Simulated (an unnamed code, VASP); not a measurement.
**Cross-check of SnS (SnS monolayer) between VASP and the unnamed code**

Wanted: the spread between two codes on one cell, functional and k mesh.

Program: the unnamed code. Level of theory: plane waves, with VASP 6.6.1 beside it; band structure at PBE with D3(BJ), spin-orbit coupling, single point at PBE with D3(BJ) and band structure at PBE with D3(BJ). Results are calculated unless marked as measured.

**1. Set-up**

The cell holds 4 atoms: 2 Sn and 2 S. Cell: a = 4.346 Å, b = 4.068 Å, c = 22.000 Å, α = 90.0°, β = 90.0°, γ = 90.0°. Vacuum lies along c.

**2. The unnamed code: band structure, PBE with D3(BJ), spin-orbit coupling**

The unnamed code runs on its fully relativistic PAW (standard-fr) files.

The same path points are solved in both programs, so levels can be compared one by one.

input.yaml reads:

```yaml
crystal:
  lattice:
    - [4.3456146273, 0.0, 0.0]
    - [0.0, 4.0676482876, 0.0]
    - [0.0, 0.0, 22.0]
  atoms:
    - { symbol: Sn, position: [0.1064251893, 0.0, 0.5667176399] }
    - { symbol: Sn, position: [0.6064251893, 0.5, 0.4332823601] }
    - { symbol: S, position: [0.5135748107, 0.5, 0.5498537267] }
    - { symbol: S, position: [0.0135748107, 0.0, 0.4501462733] }
hamiltonian:
  xc: pbe
  pseudopotentials: { kind: paw_fr }
  dispersion: d3bj
magnetization:
  noncollinear: true
  spin_orbit: true
kpoints:
  mp_grid: { grid: [7, 8, 1] }
  band_path:
    path:
      - [0.0, 0.0, 0.0]
      - [-0.07692, 0.0, 0.0]
      - [-0.15385, 0.0, 0.0]
      - [-0.26923, 0.0, 0.0]
      - [-0.34615, 0.0, 0.0]
      - [-0.38462, 0.0, 0.0]
      - [-0.42308, 0.0, 0.0]
      - [-0.5, 0.0, 0.0]
      - [-0.5, -0.07692, 0.0]
      - [-0.5, -0.19231, 0.0]
      - [-0.5, -0.26923, 0.0]
      - [-0.5, -0.34615, 0.0]
      - [-0.5, -0.46154, 0.0]
      - [-0.5, -0.5, 0.0]
      - [-0.42308, -0.5, 0.0]
      - [-0.30769, -0.5, 0.0]
      - [-0.23077, -0.5, 0.0]
      - [-0.11538, -0.5, 0.0]
      - [-0.03846, -0.5, 0.0]
      - [0.0, -0.5, 0.0]
      - [0.0, -0.42308, 0.0]
      - [0.0, -0.38462, 0.0]
      - [0.0, -0.30769, 0.0]
      - [0.0, -0.23077, 0.0]
      - [0.0, -0.11538, 0.0]
      - [0.0, -0.03846, 0.0]
      - [-0.03846, -0.03846, 0.0]
      - [-0.11538, -0.11538, 0.0]
      - [-0.19231, -0.19231, 0.0]
      - [-0.30769, -0.30769, 0.0]
      - [-0.38462, -0.38462, 0.0]
      - [-0.5, -0.5, 0.0]
    npoints: 1
scf:
  occupations: { method: gaussian, width: 0.03 }
  n_extra_bands: 16
efield:
  axis: 3
  dipole_correction: true
  ramp_width: 0.04
output:
  forces: true
  eigenvalues: true
```

On the command line:

```console
$ dft run input.yaml --threads 4 --pin off --max-ram 9216MiB --backend cpu --events-out ev --progress --plain --runs-dir out
```

Numbers of over 12 decimals in the logs are rounded to 6 here.

The program printed:

```text
scf.n_extra_bands = 16 over 40 filled bands (N_el = 40.0): the run solves 56 bands
Engine: dft, x86_64-unknown-linux-gnu
Pseudopotentials: kind: paw_fr
Pseudopotential: Sn, paw_fr, valence charge 14, recommended cutoff 420 eV (normal), Sn.paw#standard-fr
Pseudopotential: S, paw_fr, valence charge 6, recommended cutoff 420 eV (normal), S.paw#standard-fr
Functional definition: PBE
  parameter kappa = 0.804
  parameter beta = 0.066725
  exchange = pbe_x(kappa = kappa, mu = beta*pi^2/3)
  correlation = pbe_c(beta = beta)
non-collinear run that drives no moment, with spin-orbit: no starting moment large enough to seed its density (crystal.atoms[].spin), no starting occupations that ask for one, no magnetisation constraint and no magnetic field, so the semilocal B_xc is pinned to zero
Crystal: 4 atoms, lattice volume = 388.882 Å³
Basis set: ecut = 420 eV, 7567 PW (Γ), exchange–correlation on 60×60×300 points (8 copies of the dense FFT grid, shifted against one another)
Bands: 56, of which v1, the nominal top of the filled ones, is band 40 counted from 1 (39 counted from 0)
Symmetry: 2 space group operations + 2 with time reversal
k-points: 20 of 56 (time reversal used)
Projection manifold: j_resolved (fully-relativistic pseudo-atomic orbitals)
Non-local potential: Sn, projectors of the file, l = 0: 2, l = 1: 4, l = 2: 4, l = 3: 4
Non-local potential: S, projectors of the file, l = 0: 2, l = 1: 4, l = 2: 4
PAW form: soft (Blöchl's): semilocal exchange-correlation on the pseudo side does not see the compensation charge
PAW one-centre angular grid: Sn, 590 points (default); XC on 64 Gauss nodes
PAW one-centre angular grid: S, 110 points (default); XC on 64 Gauss nodes
Initial density: superposition of atomic densities (neutral atoms: chi_scale 0, normalization atom)
Initial wavefunctions: pseudopotential atomic-orbital guess
Functional: x = pbe(κ = 0.804, μ = 0.219515), c = pbe(β = 0.066725)
SCF iter   1: F=—  HF=-13860.252285 eV  |F-HF|=—  |Δ(HF+E_count)|=         —  Δρ=1.93e-2  dr2=3.29e0  dr2_m=0.00e0 (ungated)  ethr=3.10e-3  |M|=0.00e0 ∫|m|=0.00e0 μB  |m|>n=0.0e0 m-floor=0.0e0 τ_xc=0.0e0  β_m=0.30  p=0.000 e·Å  D=4.96e-14 V/Å  ΔV_dip=-0.00 eV  dr2_dipole=4.01e-8  V_vac-E_F(+/−)=5.33/5.33 eV  ⟨swp⟩=8.4  Hψ=5824  notcnv=0  defer=62
efield: sawtooth ramp at fractional position 0.9800 (placed from the atoms, in the widest stretch of the axis that holds none; the zero of the levels goes with the place), width 0.0400; the density the first Hamiltonian is built on has a dipole p = 0.000 e·Å; the dipole correction subtracts the counter field D = 4.96e-14 V/Å, which shifts the + side's vacuum level by -0.00 eV against the − side's; the planar-averaged density in the ramp window peaks in size at 8.6e-9 e/Å³
preconditioner: auto → Resta (q_TF=auto, 1.868 Å⁻¹)  ε∞=1.5  [insulator: Δε(μ)=2.083 eV  Ē_g=17.045 eV  σ=0.030 eV  W_gap=1.00  n_scr=44 (ndim 8)  ℏωp=11.9 eV  f_vac=0.667  D(μ)=0.00/eV (n_scr^D=0)  ε∞_Penn≈1.5  vacuum switching on, ρ_ref=2.1e-2 e/Å³]
spin=Noncollinear: Resta preconditioning applied to the charge; magnetization (m_x, m_y, m_z) channels mix plain (no charge-response kernel on spin).
SCF iter   2: F=—  HF=-13859.432148 eV  |F-HF|=—  |Δ(HF+E_count)|=   8.20e-1  Δρ=9.07e-3  dr2=4.22e-1  dr2_m=0.00e0 (ungated)  ethr=3.10e-3  |M|=0.00e0 ∫|m|=0.00e0 μB  |m|>n=0.0e0 m-floor=0.0e0 τ_xc=0.0e0  β_m=0.37  p=-0.000 e·Å  D=-4.08e-5 V/Å  ΔV_dip=0.00 eV  dr2_dipole=8.65e-8  V_vac-E_F(+/−)=4.54/4.54 eV  ⟨swp⟩=3.1  Hψ=1835  notcnv=0  defer=192
SCF iter   3: F=—  HF=-13859.359093 eV  |F-HF|=—  |Δ(HF+E_count)|=   7.31e-2  Δρ=4.68e-3  dr2=6.24e-2  dr2_m=0.00e0 (ungated)  ethr=1.05e-3  |M|=0.00e0 ∫|m|=0.00e0 μB  |m|>n=0.0e0 m-floor=0.0e0 τ_xc=0.0e0  β_m=0.55  p=0.000 e·Å  D=6.62e-5 V/Å  ΔV_dip=-0.00 eV  dr2_dipole=2.73e-7  V_vac-E_F(+/−)=4.19/4.19 eV  ⟨swp⟩=2.2  Hψ=1330  notcnv=0  defer=192
SCF iter   4: F=—  HF=-13859.361813 eV  |F-HF|=—  |Δ(HF+E_count)|=   2.72e-3  Δρ=1.04e-3  dr2=5.20e-3  dr2_m=0.00e0 (ungated)  ethr=1.56e-4  |M|=0.00e0 ∫|m|=0.00e0 μB  |m|>n=0.0e0 m-floor=0.0e0 τ_xc=0.0e0  β_m=0.54  p=-0.001 e·Å  D=-3.56e-4 V/Å  ΔV_dip=0.01 eV  dr2_dipole=8.54e-6  V_vac-E_F(+/−)=3.96/3.95 eV  ⟨swp⟩=2.9  Hψ=1631  notcnv=0  defer=194
SCF iter   5: F=—  HF=-13859.362040 eV  |F-HF|=—  |Δ(HF+E_count)|=   2.26e-4  Δρ=2.27e-4  dr2=2.74e-4  dr2_m=0.00e0 (ungated)  ethr=1.30e-5  |M|=0.00e0 ∫|m|=0.00e0 μB  |m|>n=0.0e0 m-floor=0.0e0 τ_xc=0.0e0  β_m=0.60  p=0.001 e·Å  D=6.60e-4 V/Å  ΔV_dip=-0.01 eV  dr2_dipole=3.15e-5  V_vac-E_F(+/−)=3.93/3.94 eV  ⟨swp⟩=3.0  Hψ=1863  notcnv=0  defer=194
SCF iter   6: F=—  HF=-13859.362232 eV  |F-HF|=—  |Δ(HF+E_count)|=   1.92e-4  Δρ=1.51e-4  dr2=8.25e-4  dr2_m=0.00e0 (ungated)  ethr=6.86e-7  |M|=0.00e0 ∫|m|=0.00e0 μB  |m|>n=0.0e0 m-floor=0.0e0 τ_xc=0.0e0  β_m=0.60  p=-0.004 e·Å  D=-1.81e-3 V/Å  ΔV_dip=0.04 eV  dr2_dipole=2.30e-4  V_vac-E_F(+/−)=3.95/3.91 eV  ⟨swp⟩=2.0  Hψ=1726  notcnv=0  defer=194
SCF iter   7: F=—  HF=-13859.362117 eV  |F-HF|=—  |Δ(HF+E_count)|=   1.15e-4  Δρ=4.70e-5  dr2=1.66e-5  dr2_m=0.00e0 (ungated)  ethr=6.86e-7  |M|=0.00e0 ∫|m|=0.00e0 μB  |m|>n=0.0e0 m-floor=0.0e0 τ_xc=0.0e0  β_m=0.66  p=0.000 e·Å  D=1.75e-4 V/Å  ΔV_dip=-0.00 eV  dr2_dipole=2.13e-6  V_vac-E_F(+/−)=3.92/3.93 eV  ⟨swp⟩=2.0  Hψ=1144  notcnv=0  defer=194
SCF iter   8: F=—  HF=-13859.362134 eV  |F-HF|=—  |Δ(HF+E_count)|=   1.68e-5  Δρ=1.48e-5  dr2=9.96e-7  dr2_m=0.00e0 (ungated)  ethr=4.15e-8  |M|=0.00e0 ∫|m|=0.00e0 μB  |m|>n=0.0e0 m-floor=0.0e0 τ_xc=0.0e0  β_m=0.65  p=0.000 e·Å  D=4.42e-6 V/Å  ΔV_dip=-0.00 eV  dr2_dipole=1.68e-9  V_vac-E_F(+/−)=3.93/3.93 eV  ⟨swp⟩=3.0  Hψ=1872  notcnv=0  defer=194
SCF iter   9: F=-13859.362134 eV  HF=-13859.362134 eV  |F-HF|=1.33e-8  |Δ(HF+E_count)|=   3.38e-7  Δρ=2.86e-6  dr2=4.35e-8  dr2_m=0.00e0 (ungated)  ethr=2.50e-10  |M|=0.00e0 ∫|m|=0.00e0 μB  |m|>n=0.0e0 m-floor=0.0e0 τ_xc=0.0e0  p=-0.000 e·Å  D=-5.81e-7 V/Å  ΔV_dip=0.00 eV  dr2_dipole=1.34e-10  V_vac-E_F(+/−)=3.93/3.93 eV  ⟨swp⟩=19.1  Hψ=8009  notcnv=0
SCF 1 converged in 9 iterations: F = -13859.362134 eV  dr2 = 4.35e-8
  greatest PAW one-centre occupation: 0.992 electrons in one spin orbital (limit 2), on the Sn atom at site 1 (counted from 0), in its partial waves of l = 2
NSCF: frozen V_eff on 32 k-points
efield: sawtooth ramp at fractional position 0.9800 (kept from the solve that this one continues, or follows in the run), width 0.0400; the density the first Hamiltonian is built on has a dipole p = -0.000 e·Å; the dipole correction subtracts the counter field D = -5.81e-7 V/Å, which shifts the + side's vacuum level by +0.00 eV against the − side's; the planar-averaged density in the ramp window peaks in size at 2.3e-8 e/Å³
SCF converged after 9 iterations
Magnetization: |M| = 0.0000 μB,  M = (+0.0000, +0.0000, +0.0000) μB
Absolute magnetization: 0.0000 μB (∫|m|)
  site 0: m = (+0.0000, +0.0000, +0.0000) μB, |m| = 0.0000 μB  (R = 1.07 Å)
  site 1: m = (+0.0000, +0.0000, +0.0000) μB, |m| = 0.0000 μB  (R = 1.07 Å)
  site 2: m = (+0.0000, +0.0000, +0.0000) μB, |m| = 0.0000 μB  (R = 1.07 Å)
  site 3: m = (+0.0000, +0.0000, +0.0000) μB, |m| = 0.0000 μB  (R = 1.07 Å)
Free energy (F): -13859.362134 eV
Harris-Foulkes:  -13859.362134 eV  (|F-HF|=1.33e-8)
Internal energy: -13859.362134 eV  (E = F + TS)
E sigma→0 (E₀):  -13859.362134 eV
Fermi energy:    -0.796206 eV
Dipole field:    D = -0.000012 V/Å  (p = -0.000025 e·Å, saw-weighted, corrected)
Work function:   Φ+ = 3.9286 eV   Φ− = 3.9284 eV
Levels:          The Fermi level and band energies are counted from a zero that moves with the ramp; work functions are not
--- Per-component energies (eV) ---
  E_band       = -577.093847
  E_kinetic    = 582.166762
  E_local      = -20167.281490  (includes V_loc(G=0)·N_el)
  E_nonlocal   = -8.059048
  E_hartree    = 10046.542910
  E_xc         = -959.777256
  E_vxc        = -366.038230  (∫ρ·V_xc dr)
  E_paw        = -9471.782829  (= ΣΔE_a)
  E_vpaw       = -710.959058  (= ΣTr[D̂ρ^β])
  E_aug_tail   = 0.000002  (compensation charges beyond the density's cutoff)
  E_efield     = 0.000000  (sawtooth field / dipole correction)
  E_vefield    = 0.000000  (∫n·V_field dr)
  E_ewald      = 6119.723341
  E_disp       = -0.894527  (pairwise vdW)
  E_smearing   = -0.000000  (= −TS)
  E_closure    = 0.000000  (closes the sum)
  Σ components = -13859.362134   (vs F -13859.362134, Δ=0.00e0)
--- Forces (eV/Å), atoms counted from 1 ---
  atom   1  Sn     0.01607791     0.00000000    -0.00759135
  atom   2  Sn     0.01608155     0.00000000     0.00756457
  atom   3  S     -0.01608637     0.00000000    -0.03159720
  atom   4  S     -0.01608549     0.00000000     0.03163126
  max |Σ_I F_I| component: 1.24e-5 eV/Å
--- Band table (eV; the first three rows and the last of 20) ---
  k-point 0: bands = [... 36 lower, -3.0532, -3.0532, -1.6023, -1.6023, 0.1643, 0.1643, 1.7765, 1.7765, ... 12 higher]
  k-point 1: bands = [... 36 lower, -2.8864, -2.7726, -1.7008, -1.6966, 0.2931, 0.2997, 1.7832, 1.9978, ... 12 higher]
  k-point 2: bands = [... 36 lower, -2.3872, -2.2858, -1.9807, -1.9631, 0.5961, 0.6311, 0.8576, 0.9150, ... 12 higher]
  k-point 19: bands = [... 36 lower, -2.9145, -2.9087, -2.8680, -2.8587, 1.7861, 1.9068, 1.9272, 1.9878, ... 12 higher]
```

Elapsed: 47 s, on 4 threads of AMD EPYC 7B13 (Zen 3), shared host; peak memory 2.2 GiB; 3 min of CPU time.

(Part 1 of 2 ends here.)

[Lines on the potential files, build, host, timing and source positions are cut from VASP's logs without a mark.]

[Logs are printed without paths, hosts, clocks, repeated set-up lines and the standing remarks that a program may print on its own settings, such as how far it seeks lower states.]

[Hosts, paths, dates, database ids (printed as entryN), source tags and the programs' standing remarks are cut or masked in the printed files.]
